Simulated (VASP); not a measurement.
Calculation: r2SCAN meta-GGA, VASP's PBE PAW potentials (set 64) (plane waves; VASP 6.6.1).

VASP input:

INCAR:
```
SYSTEM = Sn
PREC = Accurate; ENCUT = 480; LREAL = .FALSE.
LASPH = .TRUE.
EDIFF = 1E-7; NELM = 100; ALGO = Normal
LMAXMIX = 4; LMIXTAU = .TRUE.
ISMEAR = 1; SIGMA = 0.1
METAGGA = R2SCAN
IBRION = 2; NSW = 30; ISIF = 2
EDIFFG = -0.01
LWAVE = .FALSE.; LCHARG = .FALSE.
```

### KPOINTS
```
Automatic
0
G
 10 10 10
```

**POSCAR**
```
Sn
1
    0.0000000000     3.3479747598     3.3479747598
    3.3479747598     0.0000000000     3.3479747598
    3.3479747598     3.3479747598     0.0000000000
Sn
2
Direct
  0.0000000000   0.0000000000   0.0000000000
  0.2500000000   0.2500000000   0.2500000000
```

POTCAR, in this order: Sn_d (PBE.64 set). Program: vasp_std.

The resulting files:

### OSZICAR
```
       N       E                     dE             d eps       ncg     rms          rms(c)
DAV:   1     0.161198567060E+03    0.16120E+03   -0.14709E+04  1692   0.206E+03
DAV:   2    -0.338237538865E+02   -0.19502E+03   -0.19274E+03  1694   0.433E+02
DAV:   3    -0.530264913907E+02   -0.19203E+02   -0.19086E+02  1904   0.148E+02
DAV:   4    -0.536695350777E+02   -0.64304E+00   -0.64197E+00  1884   0.293E+01
DAV:   5    -0.536979212013E+02   -0.28386E-01   -0.28385E-01  2328   0.561E+00    0.437E+00
DAV:   6    -0.496760804517E+02    0.40218E+01   -0.13871E+00  1842   0.217E+01    0.211E+00
DAV:   7    -0.489095499925E+02    0.76653E+00   -0.49776E-01  1758   0.853E+00    0.814E-01
DAV:   8    -0.495432545222E+02   -0.63370E+00   -0.39840E-01  1704   0.575E+00    0.423E-01
DAV:   9    -0.494490508686E+02    0.94204E-01   -0.23887E-02  1740   0.142E+00    0.286E-01
DAV:  10    -0.494484174579E+02    0.63341E-03   -0.27295E-03  1736   0.523E-01    0.258E-01
DAV:  11    -0.494521893310E+02   -0.37719E-02   -0.30686E-03  1708   0.647E-01    0.822E-02
DAV:  12    -0.494611219322E+02   -0.89326E-02   -0.42611E-03  1694   0.583E-01    0.314E-02
DAV:  13    -0.494620619046E+02   -0.93997E-03   -0.23369E-04  1928   0.135E-01    0.262E-02
DAV:  14    -0.494628270140E+02   -0.76511E-03   -0.42932E-04  1692   0.230E-01    0.656E-03
DAV:  15    -0.494627215838E+02    0.10543E-03   -0.60439E-05  1742   0.811E-02    0.711E-03
DAV:  16    -0.494628444033E+02   -0.12282E-03   -0.49140E-05  1694   0.622E-02    0.117E-03
DAV:  17    -0.494628566619E+02   -0.12259E-04   -0.31781E-06  1744   0.198E-02    0.172E-03
DAV:  18    -0.494628566659E+02   -0.39659E-08   -0.77708E-08  1326   0.235E-03
   1 F= -.49462857E+02 E0= -.49462945E+02  d E =-.494629E+02
```

File OUTCAR:
```
------------------------ aborting loop because EDIFF is reached ----------------------------------------
  FORCE on cell =-STRESS in cart. coord.  units (eV):
  Direction    XX          YY          ZZ          XY          YZ          ZX
  --------------------------------------------------------------------------------------
  Total       -1.0386144     -1.0386144     -1.0386144      0.0000000      0.0000000     -0.0000000
  in kB      -22.1711590    -22.1711590    -22.1711590      0.0000000      0.0000000     -0.0000000
  external PRESSURE =     -22.1711590 kB  Pullay stress =       0.0000000 kB
  volume of cell :       75.05
      direct lattice vectors                 reciprocal lattice vectors
     0.000000000  3.347974760  3.347974760    -0.149344017  0.149344017  0.149344017
     3.347974760  0.000000000  3.347974760     0.149344017 -0.149344017  0.149344017
     3.347974760  3.347974760  0.000000000     0.149344017  0.149344017 -0.149344017
 POSITION                                       TOTAL-FORCE (eV/Angst)
 -----------------------------------------------------------------------------------
      0.00000      0.00000      0.00000         0.000000      0.000000      0.000000
      1.67399      1.67399      1.67399        -0.000000     -0.000000     -0.000000
 -----------------------------------------------------------------------------------
    total drift:                                0.000000      0.000000      0.000000
  FREE ENERGIE OF THE ION-ELECTRON SYSTEM (eV)
  ---------------------------------------------------
  free  energy   TOTEN  =       -49.4628566659 eV

  energy  without entropy=      -49.4631217251  energy(sigma->0) =      -49.46294502

 reached required accuracy - stopping structural energy minimisation
```
(Selected blocks of OUTCAR.)

File OUTCAR:
```
 val. band max:        4.4534716610   @ k =   0.1000   0.0000   0.0000

 cond. band min:       4.5711572167   @ k =   0.5000   0.0000   0.0000


 Fermi energy:         4.5483370305

 k-point     1 :       0.0000    0.0000    0.0000
  band No.  band energies     occupation
      1     -17.6146      2.00000
      2     -17.6146      2.00000
      3     -17.6146      2.00000
      4     -17.5605      2.00000
      5     -17.5605      2.00000
      6     -17.3085      2.00000
      7     -17.3085      2.00000
      8     -17.3085      2.00000
      9     -17.2993      2.00000
     10     -17.2993      2.00000
     11      -5.8883      2.00000
     12       3.5902      2.00000
     13       4.6301      0.01114
     14       4.6301      0.01104
     15       4.6301      0.01104
     16       6.8335      0.00000
     17       6.8335      0.00000
     18       6.8335      0.00000

 k-point     2 :       0.1000    0.0000    0.0000
  band No.  band energies     occupation
      1     -17.6206      2.00000
      2     -17.6206      2.00000
      3     -17.6126      2.00000
      4     -17.5521      2.00000
      5     -17.5521      2.00000
      6     -17.3215      2.00000
      7     -17.3214      2.00000
      8     -17.3110      2.00000
      9     -17.2878      2.00000
     10     -17.2878      2.00000
     11      -5.7954      2.00000
     12       2.6096      2.00000
     13       4.4535      2.03794
     14       4.4535      2.03789
     15       5.0442     -0.00000
     16       7.0668      0.00000
     17       7.0668      0.00000
     18       7.2200      0.00000

 k-point     3 :       0.2000    0.0000    0.0000
  band No.  band energies     occupation
      1     -17.6310      2.00000
      2     -17.6310      2.00000
      3     -17.6070      2.00000
      4     -17.5359      2.00000
      5     -17.5359      2.00000
      6     -17.3368      2.00000
      7     -17.3368      2.00000
      8     -17.3175      2.00000
      9     -17.2760      2.00000
...
```

Unless said otherwise, spin-orbit coupling is left out, though it shifts the bands of the heavy elements here.

The compound is Sn in the diamond structure, grey tin, stable below 13 °C. This cell was stretched on purpose by 2% along every axis. It has no gap: the valence and conduction bands meet at Γ, at 4.6301 eV, above the Fermi energy. The band edges printed in OUTCAR are sorted by occupation on this k-mesh, so their difference is not a band gap.
